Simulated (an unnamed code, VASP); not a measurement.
## PtSeS (1T-PtSSe 3 layers, AA): VASP beside the unnamed code

Aim: how closely do two programs agree when they are given the same cell, functional and k mesh? Of the first pair: The structure shown is the start of the unnamed-code relaxation below; VASP solves that cell, so the two are compared at the walk's first step.

Main program and level: unnamed code; plane waves, with VASP 6.6.1 beside it; PBE with D3(BJ).

## (1) Starting point

The cell holds 9 atoms: 3 Se, 3 Pt and 3 S. Cell: a = 3.660 Å, b = 3.660 Å, c = 55.967 Å, α = 90.0°, β = 90.0°, γ = 120.0°. Vacuum lies along c.

## (2) the unnamed code: relaxation, PBE with D3(BJ)

The unnamed code runs on its PAW soft_1 files.

The two programs are compared at the cell with which this relaxation starts, whose forces are those of its first step.

input.yaml reads:

```yaml
crystal:
  lattice:
    - [3.66, 0.0, 0.0]
    - [-1.83, 3.1696529779, 0.0]
    - [0.0, 0.0, 55.9672229388]
  atoms:
    - { symbol: Se, position: [0.6666666667, 0.3333333333, 0.3886203184] }
    - { symbol: Pt, position: [0.0, 0.0, 0.410561383] }
    - { symbol: S, position: [0.3333333333, 0.6666666667, 0.4265426511] }
    - { symbol: Se, position: [0.6666666667, 0.3333333333, 0.4810388337] }
    - { symbol: Pt, position: [0.0, 0.0, 0.5029798983] }
    - { symbol: S, position: [0.3333333333, 0.6666666667, 0.5189611663] }
    - { symbol: Se, position: [0.6666666667, 0.3333333333, 0.5734573489] }
    - { symbol: Pt, position: [0.0, 0.0, 0.5953984136] }
    - { symbol: S, position: [0.3333333333, 0.6666666667, 0.6113796816] }
  periodic: [true, true, false]
kpoints:
  mp_grid: { grid: [12, 12, 1] }
hamiltonian:
  xc: pbe
  dispersion: d3bj
  pseudopotentials: { kind: paw, paw: { folder: soft_1 } }
scf:
  occupations: { method: fermi_dirac, width: 0.05 }
  convergence: { dr2_threshold: 1.0e-09 }
relax:
  f_tol: 0.004
  max_steps: 90
  cell: {}
output:
  write_potential: true
  write_density: true
  volumetric_format: npy
```

Run with:

```bash
dft run input.yaml --threads 4 --pin off --max-ram 8192MiB --backend cpu --events-out ev --progress --plain --runs-dir out
```

Numbers of over 12 decimals in the logs are rounded to 6 here.

What it wrote:

```text
Warning: relax.cell: scf.convergence.dr2_threshold = 1e-9 eV is looser than the 1.78296870239e-10 eV advised for a relaxation that steers and ends on the stress (1e-10 eV for each atom of the cell: 9, times the square of relax.cell.stress_2d_tol = 0.05 N/m over 22.5 Å (the atoms' height at the walk's start and 5 Å past either face), 2.225e-2 GPa, over a crystal's default 0.05). What an SCF threshold leaves in a stress goes as its square root, and in the free energy as the threshold itself, and one threshold admits the most on a small cell: [figures from the program's tests cut] Set scf.convergence.dr2_threshold to 1.78296870239e-10 eV or tighter. [rest of the remark cut]
Engine: dft, aarch64-unknown-linux-gnu
Pseudopotentials: kind: paw
Pseudopotential: Se, paw, valence charge 16, recommended cutoff 420 eV (normal), soft_1/Se.paw
Pseudopotential: Pt, paw, valence charge 18, recommended cutoff 420 eV (normal), soft_1/Pt.paw
Pseudopotential: S, paw, valence charge 6, recommended cutoff 420 eV (normal), soft_1/S.paw
Functional definition: PBE
  parameter kappa = 0.804
  parameter beta = 0.066725
  exchange = pbe_x(kappa = kappa, mu = beta*pi^2/3)
  correlation = pbe_c(beta = beta)
Crystal: 9 atoms, lattice volume = 649.272 Å³
Basis set: ecut = 420 eV, 12595 PW (Γ), exchange–correlation on 50×50×750 points (8 copies of the dense FFT grid, shifted against one another)
Bands: 72, of which v1, the nominal top of the filled ones, is band 60 counted from 1 (59 counted from 0)
Symmetry: 6 space group operations
Space group: P3m1 (ITA 156), of the structure as read, at distance tolerance 8.7e-5 Å
k-points: 19 of 144 (time reversal used)
Non-local potential: Se, projectors of the file, l = 0: 2, l = 1: 2, l = 2: 3, l = 3: 1
Non-local potential: Pt, projectors of the file, l = 0: 3, l = 1: 2, l = 2: 2, l = 3: 1
Non-local potential: S, projectors of the file, l = 0: 2, l = 1: 2, l = 2: 1
PAW form: soft (Blöchl's): semilocal exchange-correlation on the pseudo side does not see the compensation charge
PAW one-centre angular grid: Se, 590 points (default); XC on 64 Gauss nodes
PAW one-centre angular grid: Pt, 590 points (default); XC on 64 Gauss nodes
PAW one-centre angular grid: S, 110 points (default); XC on 64 Gauss nodes
Initial density: superposition of atomic densities (neutral atoms: chi_scale 0, normalization atom)
Initial wavefunctions: pseudopotential atomic-orbital guess
Functional: x = pbe(κ = 0.804, μ = 0.219515), c = pbe(β = 0.066725)
SCF iter   1: F=—  HF=-56695.715505 eV  |F-HF|=—  |Δ(HF+E_count)|=         —  Δρ=4.69e-2  dr2=1.70e1  ethr=3.10e-3  ⟨swp⟩=16.6  Hψ=8911  notcnv=0  defer=11
preconditioner: auto → Resta (q_TF=auto, 2.059 Å⁻¹)  ε∞=2.5  [insulator: Δε(μ)=1.289 eV  Ē_g=9.706 eV  σ=0.050 eV  W_gap=1.00  n_scr=90 (ndim 8)  ℏωp=11.8 eV  f_vac=0.715  D(μ)=0.00/eV (n_scr^D=0)  ε∞_Penn≈2.5  vacuum switching on, ρ_ref=6.8e-3 e/Å³]
SCF iter   2: F=—  HF=-56694.142054 eV  |F-HF|=—  |Δ(HF+E_count)|=    1.57e0  Δρ=2.78e-2  dr2=9.60e1  ethr=3.10e-3  ⟨swp⟩=5.0  Hψ=3910  notcnv=0  defer=90  recentre
preconditioner: auto → LDOS  [metal: Δε(μ)=0.069 eV  Ē_g=9.853 eV  σ=0.050 eV  W_gap=0.33  n_scr=90 (ndim 8)  ℏωp=11.8 eV  f_vac=0.716  D(μ)=4.50/eV (n_scr^D=18)  β→1.0]
SCF iter   3: F=—  HF=-56692.661381 eV  |F-HF|=—  |Δ(HF+E_count)|=    1.48e0  Δρ=1.67e-2  dr2=2.01e0  ethr=3.10e-3  ⟨swp⟩=4.1  Hψ=3314  notcnv=0  defer=64
SCF iter   4: F=—  HF=-56692.631197 eV  |F-HF|=—  |Δ(HF+E_count)|=   3.02e-2  Δρ=9.89e-3  dr2=1.57e0  ethr=1.68e-3  ⟨swp⟩=4.1  Hψ=2952  notcnv=0  defer=79
SCF iter   5: F=—  HF=-56692.367648 eV  |F-HF|=—  |Δ(HF+E_count)|=   2.64e-1  Δρ=2.74e-3  dr2=2.33e-1  ethr=1.31e-3  ⟨swp⟩=4.5  Hψ=2726  notcnv=0  defer=79
SCF iter   6: F=—  HF=-56692.355094 eV  |F-HF|=—  |Δ(HF+E_count)|=   1.26e-2  Δρ=1.08e-3  dr2=1.05e-1  ethr=1.94e-4  ⟨swp⟩=4.3  Hψ=2686  notcnv=0  defer=71
SCF iter   7: F=—  HF=-56692.352068 eV  |F-HF|=—  |Δ(HF+E_count)|=   3.03e-3  Δρ=4.84e-4  dr2=6.35e-2  ethr=8.79e-5  ⟨swp⟩=2.1  Hψ=1615  notcnv=0  defer=71
SCF iter   8: F=—  HF=-56692.350802 eV  |F-HF|=—  |Δ(HF+E_count)|=   1.27e-3  Δρ=3.65e-4  dr2=4.36e-2  ethr=5.29e-5  ⟨swp⟩=1.7  Hψ=1476  notcnv=0  defer=71
SCF iter   9: F=—  HF=-56692.349261 eV  |F-HF|=—  |Δ(HF+E_count)|=   1.54e-3  Δρ=2.63e-4  dr2=2.25e-2  ethr=3.63e-5  ⟨swp⟩=1.4  Hψ=1410  notcnv=0  defer=72
[...]
SCF 8 converged in 7 iterations: F = -56694.273940 eV  dr2 = 9.91e-11
relax step   8: F+E_penalty+E_count = -56694.27394034 eV  Δ(F+E_penalty+E_count) = +7.169e-5 eV  max|allowed force component| = 2.896e-3 eV/Å  Δτ_max = 0.0000 Å  P = -0.004 N/m  Ω = 648.268 Å³  fix = [c, alpha, beta]  reactions: c -0.000 N/m  stress off target by 4.25e-3 N/m on what of the cell is left free  SCF on the basis re-selected at this cell (its energy is not comparable with the rows above)  (7 SCF iters)
basis re-selected at this cell: Δ(F+E_penalty+E_count) = +7.169e-5 eV, ΔP = -0.016 N/m vs the last step (what re-selecting the basis moved, of the pressure what is left beyond the Pulay correction that the steps carried, after the strain that the cell walked since its last selection, with what the two solves' SCF thresholds leave and, on support functions, any second-order correction that the steps lacked; it is no m [...]
WARN: The output density's exchange-correlation potential varies sharply where the density is thin. Do not read a vacuum level from v_tot or v_xc, or from such a field of the output density. On a cell that repeats whose density bears no net charge and no dipole along the vacuum's axis use v_es (v_loc + v_h of the components); under efield.dipole_correction with no amplitude use v_es + v_field, which holds any externa [...]
SCF converged after 7 iterations
Free energy (F): -56694.273940 eV
Harris-Foulkes:  -56694.273940 eV  (|F-HF|=8.08e-10)
Internal energy: -56694.263815 eV  (E = F + TS)
E sigma→0 (E₀):  -56694.268878 eV
Entropy (-TS):   -0.010125 eV (-1.125 meV/atom)
Fermi energy:    -4.962411 eV
--- Per-component energies (eV) ---
  E_band       = -4007.495576
  E_kinetic    = 2435.165986
  E_local      = -1065103.448582  (includes V_loc(G=0)·N_el)
  E_nonlocal   = -348.510855
  E_hartree    = 530944.768553
  E_xc         = -1218.721887
  E_vxc        = -1333.266945  (∫ρ·V_xc dr)
  E_paw        = -36667.243268  (= ΣΔE_a)
  E_vpaw       = -1546.977880  (= ΣTr[D̂ρ^β])
  E_aug_tail   = 0.002308  (compensation charges beyond the density's cutoff)
  E_ewald      = 513267.362738
  E_disp       = -3.638808  (pairwise vdW)
  E_smearing   = -0.010125  (= −TS)
  E_closure    = -0.000000  (closes the sum)
  Σ components = -56694.273940   (vs F -56694.273940, Δ=0.00e0)
--- Forces (eV/Å), atoms counted from 1 ---
  atom   1  Se    -0.00000000     0.00000000    -0.00051366
  atom   2  Pt     0.00000000    -0.00000000     0.00136101
  atom   3  S      0.00000000    -0.00000000    -0.00158248
  atom   4  Se     0.00000000     0.00000000     0.00289572
  atom   5  Pt    -0.00000000     0.00000000    -0.00075214
  atom   6  S      0.00000000    -0.00000000     0.00002310
  atom   7  Se     0.00000000     0.00000000     0.00001722
  atom   8  Pt     0.00000000     0.00000000    -0.00184279
  atom   9  S      0.00000000    -0.00000000     0.00039505
  max |Σ_I F_I| component: 1.03e-6 eV/Å
--- 2D stress c σ (N/m, compression-positive) ---
       -0.004254      -0.000000      -0.000000
       -0.000000      -0.004254      -0.000000
       -0.000000      -0.000000      -0.000000
  P = ½ c Tr σ = -0.0043 N/m
--- Band table (eV; the first three rows and the last of 19) ---
  k-point 0: bands = [... 56 lower, -5.9904, -5.9794, -5.9794, -5.0010, -3.6052, -3.6052, -3.1162, -3.1162, ... 8 higher]
  k-point 1: bands = [... 56 lower, -5.9552, -5.9049, -5.5238, -4.9845, -3.9119, -3.7417, -3.5253, -3.2146, ... 8 higher]
  k-point 2: bands = [... 56 lower, -5.9703, -5.9525, -5.6816, -5.1699, -4.3494, -3.9806, -3.9144, -3.5718, ... 8 higher]
  k-point 18: bands = [... 56 lower, -7.1623, -7.0015, -6.7881, -6.4219, -4.9866, -4.4795, -4.1054, -3.7477, ... 8 higher]
  the weakly bound empty levels are not read free of the cell's end (no_gap_told)
--- Relaxed structure (7 steps of the walk, 7 accepted, 1 SCFs on fresh bases) ---
  F+E_penalty+E_count = -56694.27394034 eV   max|allowed force component| = 2.896e-3 eV/Å   (the final SCF, on the basis selected at the relaxed cell)
  cell:  # Å, volume = 648.2676 Å³
    - [3.657169, 0.0, 0]
    - [-1.828584, 3.167201, 0]
    - [0, 0, 55.9672229388]
  atoms:
    - { symbol: Se, position: [0.666667, 0.333333, 0.392169] }
    - { symbol: Pt, position: [0, 0, 0.416262] }
    - { symbol: S, position: [0.333333, 0.666667, 0.437398] }
    - { symbol: Se, position: [0.666667, 0.333333, 0.478230] }
    - { symbol: Pt, position: [0, 0, 0.501849] }
    - { symbol: S, position: [0.333333, 0.666667, 0.523128] }
    - { symbol: Se, position: [0.666667, 0.333333, 0.563857] }
    - { symbol: Pt, position: [0, 0, 0.587205] }
    - { symbol: S, position: [0.333333, 0.666667, 0.608841] }
```

Run time: 5.1 min. Hardware: 4 threads of Arm Neoverse V1, shared host; peak memory 1.7 GiB.

(Part 1 of 2 ends here.)

[Lines on the potential files, build, host, timing and source positions are cut from VASP's logs without a mark.]

[Logs are printed without paths, hosts, clocks, repeated set-up lines and the standing remarks that a program may print on its own settings, such as how far it seeks lower states.]

[Hosts, paths, dates, database ids (printed as entryN), source tags and the programs' standing remarks are cut or masked in the printed files.]

[VASP runs that did not converge can be left out without a line of their own.]
